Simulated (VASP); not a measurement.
All values below come from MS2 meta-GGA, VASP's PBE PAW potentials (set 64) (plane waves; VASP).

The input files of a VASP run:

File POSCAR:
```
HfS2
1.0
  1.8090129521  -3.1333021312   0.0000000000
  1.8090129521   3.1333021312   0.0000000000
  0.0000000000   0.0000000000   6.1962699606
Hf S
1 2
direct
  0.0000000000   0.0000000000   0.0000000000
  0.3333330000   0.6666670000   0.2319232158
  0.6666670000   0.3333330000   0.7680767842
```

### INCAR
```
SYSTEM = HfS2
PREC = Accurate; ENCUT = 520; LREAL = .False.
LASPH = .True.
EDIFF = 1E-6; NELM = 100; ALGO = Normal
LMAXMIX = 6; LMIXTAU = .True.
ISMEAR = 0; SIGMA = 0.05
METAGGA = MS2
IBRION = 2; NSW = 60; ISIF = 3
EDIFFG = -0.02
LWAVE = .False.; LCHARG = .False.
```

**KPOINTS**
```
kpoints
0
G
6 6 4
```

POTCAR, in this order: Hf_pv S (PBE.64 set). Program: vasp_std.

Output of the run:

File OUTCAR:
```
 ion  position               nearest neighbor table
   1  0.000  0.000  0.000-   2 2.54   3 2.54   3 2.54   2 2.54   3 2.54   2 2.54
   2  0.333  0.667  0.232-   1 2.54   1 2.54   1 2.54
   3  0.667  0.333  0.768-   1 2.54   1 2.54   1 2.54
  LATTYP: Found a hexagonal cell.
 ALAT       =     3.6180257194
 C/A-ratio  =     1.7126108107
 Subroutine PRICEL returns:
 Original cell was already a primitive cell.
 Subroutine GETGRP returns: Found 12 space group operations
The static configuration has the point symmetry D_3d.
The dynamic configuration has the point symmetry D_3d.
 Subroutine INISYM returns: Found 12 space group operations
 Subroutine IBZKPT returns following result:
 Found     24 irreducible k-points:

 Following reciprocal coordinates:
            Coordinates               Weight
  0.000000  0.000000  0.000000      1.000000
  0.166667  0.000000  0.000000      6.000000
  0.333333  0.000000  0.000000      6.000000
  0.500000 -0.000000  0.000000      3.000000
  0.166667  0.166667  0.000000      6.000000
  0.333333  0.166667  0.000000     12.000000
  0.333333  0.333333  0.000000      2.000000
...
```

OSZICAR:
```
       N       E                     dE             d eps       ncg     rms          rms(c)
DAV:   1     0.788585472997E+02    0.78859E+02   -0.10590E+04   720   0.124E+03
DAV:   2    -0.332545159966E+02   -0.11211E+03   -0.10987E+03   944   0.260E+02
DAV:   3    -0.386526772065E+02   -0.53982E+01   -0.53851E+01   986   0.505E+01
DAV:   4    -0.387142056831E+02   -0.61528E-01   -0.61508E-01   961   0.614E+00
DAV:   5    -0.387156084901E+02   -0.14028E-02   -0.14025E-02  1014   0.816E-01    0.625E+01
DAV:   6    -0.221931245296E+02    0.16522E+02   -0.11457E+01   720   0.337E+01    0.310E+01
DAV:   7    -0.150926232745E+02    0.71005E+01   -0.64695E+00   888   0.234E+01    0.798E+00
DAV:   8    -0.157846572465E+02   -0.69203E+00   -0.13680E+00   811   0.110E+01    0.119E+01
DAV:   9    -0.157725768060E+02    0.12080E-01   -0.25499E-02  1086   0.143E+00    0.126E+01
DAV:  10    -0.155541777173E+02    0.21840E+00   -0.48816E-01   748   0.752E+00    0.376E+00
DAV:  11    -0.158521230641E+02   -0.29795E+00   -0.27810E-01   836   0.543E+00    0.397E+00
DAV:  12    -0.158436718446E+02    0.84512E-02   -0.38302E-02   811   0.201E+00    0.175E+00
DAV:  13    -0.158521048004E+02   -0.84330E-02   -0.16911E-03   860   0.479E-01    0.185E+00
DAV:  14    -0.158594421107E+02   -0.73373E-02   -0.19658E-03   853   0.471E-01    0.209E+00
DAV:  15    -0.158627157582E+02   -0.32736E-02   -0.51551E-03   825   0.729E-01    0.155E+00
DAV:  16    -0.158626293124E+02    0.86446E-04   -0.21633E-04   972   0.139E-01    0.138E+00
DAV:  17    -0.158622599484E+02    0.36936E-03   -0.62387E-04   822   0.234E-01    0.139E+00
DAV:  18    -0.158623073213E+02   -0.47373E-04   -0.25881E-04   836   0.142E-01    0.107E+00
DAV:  19    -0.158622110297E+02    0.96292E-04   -0.36642E-05   860   0.630E-02    0.103E+00
DAV:  20    -0.158621241862E+02    0.86844E-04   -0.24954E-04   889   0.127E-01    0.621E-01
DAV:  21    -0.158620510408E+02    0.73145E-04   -0.27824E-04   968   0.147E-01    0.271E-01
DAV:  22    -0.158620084432E+02    0.42598E-04   -0.30265E-05  1097   0.400E-02    0.158E-01
DAV:  23    -0.158620687858E+02   -0.60343E-04   -0.40018E-05   801   0.667E-02    0.907E-02
DAV:  24    -0.158620621620E+02    0.66238E-05   -0.19716E-05  1057   0.368E-02    0.102E-02
DAV:  25    -0.158620689373E+02   -0.67752E-05   -0.17243E-06   612   0.156E-02    0.501E-03
DAV:  26    -0.158620645701E+02    0.43671E-05   -0.22808E-07   472   0.535E-03    0.301E-03
DAV:  27    -0.158620674669E+02   -0.28967E-05   -0.34940E-08   458   0.212E-03    0.133E-03
DAV:  28    -0.158620652538E+02    0.22130E-05   -0.16203E-08   458   0.154E-03    0.782E-04
DAV:  29    -0.158620666118E+02   -0.13580E-05   -0.21052E-08   451   0.170E-03    0.405E-04
DAV:  30    -0.158620660037E+02    0.60815E-06   -0.25310E-09   451   0.590E-04
   1 F= -.15862066E+02 E0= -.15862066E+02  d E =-.158621E+02
       N       E                     dE             d eps       ncg     rms          rms(c)
DAV:   1    -0.158622350324E+02   -0.16842E-03   -0.12434E-02   811   0.857E-01    0.327E-01
DAV:   2    -0.158621615693E+02    0.73463E-04   -0.75308E-04   804   0.209E-01    0.843E-02
DAV:   3    -0.158621104792E+02    0.51090E-04   -0.14463E-04   881   0.100E-01    0.465E-02
DAV:   4    -0.158621143573E+02   -0.38781E-05   -0.27428E-05   818   0.462E-02    0.542E-02
DAV:   5    -0.158620676113E+02    0.46746E-04   -0.21428E-05   881   0.526E-02    0.235E-02
DAV:   6    -0.158621088441E+02   -0.41233E-04   -0.18855E-05   769   0.470E-02    0.132E-02
DAV:   7    -0.158620989416E+02    0.99025E-05   -0.16271E-06   592   0.138E-02    0.634E-03
DAV:   8    -0.158621082112E+02   -0.92696E-05   -0.83487E-07   549   0.100E-02    0.373E-03
DAV:   9    -0.158621037302E+02    0.44810E-05   -0.17773E-07   423   0.441E-03    0.173E-03
DAV:  10    -0.158621060720E+02   -0.23418E-05   -0.45651E-08   416   0.227E-03    0.936E-04
DAV:  11    -0.158621047427E+02    0.13293E-05   -0.17900E-08   409   0.157E-03    0.170E-04
DAV:  12    -0.158621057078E+02   -0.96509E-06   -0.52809E-09   402   0.791E-04
   2 F= -.15862106E+02 E0= -.15862106E+02  d E =-.397042E-04
       N       E                     dE             d eps       ncg     rms          rms(c)
DAV:   1    -0.158621289520E+02   -0.24209E-04   -0.12360E-03   804   0.270E-01    0.103E-01
DAV:   2    -0.158621153588E+02    0.13593E-04   -0.75058E-05   804   0.661E-02    0.266E-02
DAV:   3    -0.158621154274E+02   -0.68671E-07   -0.14374E-05   881   0.317E-02    0.146E-02
DAV:   4    -0.158621133109E+02    0.21165E-05   -0.25713E-06   649   0.146E-02    0.160E-02
DAV:   5    -0.158621180516E+02   -0.47407E-05   -0.19343E-06   706   0.154E-02    0.808E-03
DAV:   6    -0.158621142281E+02    0.38235E-05   -0.15355E-06   591   0.126E-02    0.316E-03
DAV:   7    -0.158621173927E+02   -0.31646E-05   -0.20532E-07   423   0.455E-03    0.202E-03
DAV:   8    -0.158621146464E+02    0.27462E-05   -0.98160E-08   416   0.345E-03    0.159E-03
DAV:   9    -0.158621163339E+02   -0.16875E-05   -0.23573E-08   423   0.148E-03    0.341E-04
DAV:  10    -0.158621154250E+02    0.90888E-06   -0.77604E-09   416   0.912E-04
   3 F= -.15862115E+02 E0= -.15862115E+02  d E =-.494213E-04
       N       E                     dE             d eps       ncg     rms          rms(c)
DAV:   1    -0.158620895853E+02    0.26749E-04   -0.44024E-03   720   0.450E-01    0.571E-02
DAV:   2    -0.158621516349E+02   -0.62050E-04   -0.32601E-04   902   0.126E-01    0.491E-02
DAV:   3    -0.158621534488E+02   -0.18139E-05   -0.67617E-06   853   0.232E-02    0.370E-02
DAV:   4    -0.158621563935E+02   -0.29446E-05   -0.10923E-05   742   0.306E-02    0.913E-03
DAV:   5    -0.158621522732E+02    0.41203E-05   -0.23004E-06   726   0.163E-02    0.587E-03
DAV:   6    -0.158621576058E+02   -0.53326E-05   -0.17193E-06   556   0.139E-02    0.344E-03
DAV:   7    -0.158621511849E+02    0.64209E-05   -0.16235E-06   556   0.138E-02    0.241E-03
DAV:   8    -0.158621542343E+02   -0.30494E-05   -0.14555E-07   402   0.362E-03    0.127E-03
DAV:   9    -0.158621531937E+02    0.10406E-05   -0.15564E-08   402   0.124E-03    0.240E-04
DAV:  10    -0.158621540592E+02   -0.86551E-06   -0.86774E-09   388   0.102E-03
   4 F= -.15862154E+02 E0= -.15862154E+02  d E =-.386342E-04
```

### OUTCAR
```
------------------------ aborting loop because EDIFF is reached ----------------------------------------
  FORCE on cell =-STRESS in cart. coord.  units (eV):
  Direction    XX          YY          ZZ          XY          YZ          ZX
  --------------------------------------------------------------------------------------
  Total       -0.0062178     -0.0062178      0.0182233      0.0000000     -0.0000000      0.0000000
  in kB       -0.1415543     -0.1415543      0.4148692      0.0000000     -0.0000000      0.0000000
  external PRESSURE =       0.0439202 kB  Pullay stress =       0.0000000 kB
  volume of cell :       70.38
      direct lattice vectors                 reciprocal lattice vectors
     1.810832651 -3.136453942  0.000000000     0.276116073 -0.159415700  0.000000000
     1.810832651  3.136453942 -0.000000000     0.276116073  0.159415700  0.000000000
    -0.000000000  0.000000000  6.195547429     0.000000000  0.000000000  0.161406238
 POSITION                                       TOTAL-FORCE (eV/Angst)
 -----------------------------------------------------------------------------------
      1.81083     -3.13645      0.00000         0.000000     -0.000000      0.000000
      1.81083      1.04549      1.43526         0.000000      0.000000     -0.008516
      1.81083     -1.04549      4.76029        -0.000000     -0.000000      0.008516
 -----------------------------------------------------------------------------------
    total drift:                                0.000000      0.000000     -0.000000
  FREE ENERGIE OF THE ION-ELECTRON SYSTEM (eV)
  ---------------------------------------------------
  free  energy   TOTEN  =       -15.8621540592 eV

  energy  without entropy=      -15.8621540592  energy(sigma->0) =      -15.86215406

 reached required accuracy - stopping structural energy minimisation
```
(Selected blocks of OUTCAR.)

### CONTCAR
```
HfS2
   1.00000000000000
     1.8108326512755046   -3.1364539419825137    0.0000000000000000
     1.8108326512755046    3.1364539419825137   -0.0000000000000000
    -0.0000000000000000    0.0000000000000000    6.1955474291095305
  Hf              S
     1     2
Direct
     1.0000000000000000    0.0000000000000000    0.0000000000000000
     0.3333330000000032    0.6666669999999968    0.2316593086064932
     0.6666669999999968    0.3333330000000032    0.7683406913935068
```

### OUTCAR
```
 val. band max:        2.4192777418   @ k =   0.0000   0.0000   0.0000

 cond. band min:       3.8243867182   @ k =   0.5000  -0.0000   0.5000


 Fermi energy:         2.6267381773

 k-point     1 :       0.0000    0.0000    0.0000
  band No.  band energies     occupation
      1     -28.1703      2.00000
      2     -28.0280      2.00000
      3     -28.0280      2.00000
      4     -11.1605      2.00000
      5      -9.5476      2.00000
      6      -2.1070      2.00000
      7      -0.3091      2.00000
      8      -0.3091      2.00000
      9       2.2938      2.00000
     10       2.4193      2.00000
     11       2.4193      2.00000
     12       4.7033      0.00000
     13       4.7033      0.00000
     14       5.3900      0.00000
     15       8.5248      0.00000

 k-point     2 :       0.1667    0.0000    0.0000
  band No.  band energies     occupation
      1     -28.1588      2.00000
      2     -28.0822      2.00000
      3     -28.0398      2.00000
      4     -10.8421      2.00000
      5      -9.5923      2.00000
      6      -1.7322      2.00000
      7      -0.6602      2.00000
      8      -0.1571      2.00000
      9       0.8650      2.00000
     10       1.8249      2.00000
     11       2.3636      2.00000
     12       4.6074      0.00000
     13       5.4587      0.00000
     14       5.8449      0.00000
     15       8.0482      0.00000

 k-point     3 :       0.3333    0.0000    0.0000
  band No.  band energies     occupation
      1     -28.1896      2.00000
      2     -28.1347      2.00000
      3     -28.0635      2.00000
      4     -10.1667      2.00000
      5      -9.6345      2.00000
      6      -1.6467      2.00000
      7      -0.6944      2.00000
      8      -0.4593      2.00000
      9       0.0035      2.00000
     10       1.2931      2.00000
     11       1.5393      2.00000
     12       4.1528      0.00000
     13       6.3560      0.00000
     14       6.6377      0.00000
     15       8.9227      0.00000
...
```

Unless said otherwise, spin-orbit coupling is left out, though it shifts the bands of the heavy elements here.

The compound is HfS2 in the 1T layered structure. This run relaxes it. Symmetry was kept, so distortions that lower it aren't found. The start is the result of an earlier pass.
